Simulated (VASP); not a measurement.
```yaml
crystal:
  lattice:
    - [1.96213, -3.43002, 0.00000]
    - [1.96213, 3.43002, 0.00000]
    - [0.00000, 0.00000, 5.08870]
  atoms:
    - { symbol: Ni, position: [0.00000, 0.00000, 0.50000] }
    - { symbol: Ni, position: [0.00000, 0.00000, 0.00000] }
    - { symbol: Sb, position: [0.33333, 0.66667, 0.25000] }
    - { symbol: Sb, position: [0.68975, 0.35642, 0.75000] }
```

The base run (VASP): PBE GGA, plane waves, VASP's PBE PAW potentials (set 64). Run with 400 eV cut-off, 8×8×6 Γ-centred mesh, first-order Methfessel-Paxton smearing of 0.10 eV, potentials Ni Sb.

One setting is varied; ΔE counts from the base run. The base run took about 3 core-minutes. The timings are rough (shared machines, no repeats); factors under 2 mean little.

Pressures at a finite cut-off, here 400 eV, hold a Pulay part, which wasn't tested here.

| setting | cost over the base run | electronic steps | ΔE (meV/atom) | pressure (GPa) |
|---|---|---|---|---|
| KPOINTS 3×3×2 Monkhorst-Pack mesh | about 1/10 | 15 | -46.0 | 1.74 |
| KPOINTS 4×4×3 Monkhorst-Pack mesh | about 1/5 | 14 | 5.6 | 4.22 |
| KPOINTS 6×6×4 Monkhorst-Pack mesh | about 1/4 | 14 | -4.5 | 3.61 |
| KPOINTS 7×7×5 Monkhorst-Pack mesh | about 1/2 | 14 | -1.9 | 3.52 |
| base run | reference | 14 | 0.0 | 3.77 |

Left out are runs that failed, have no time on record or changed the cell.

The compound is NiSb in the NiAs type structure. The cell was not relaxed at this level, it is distorted from the ideal structure.
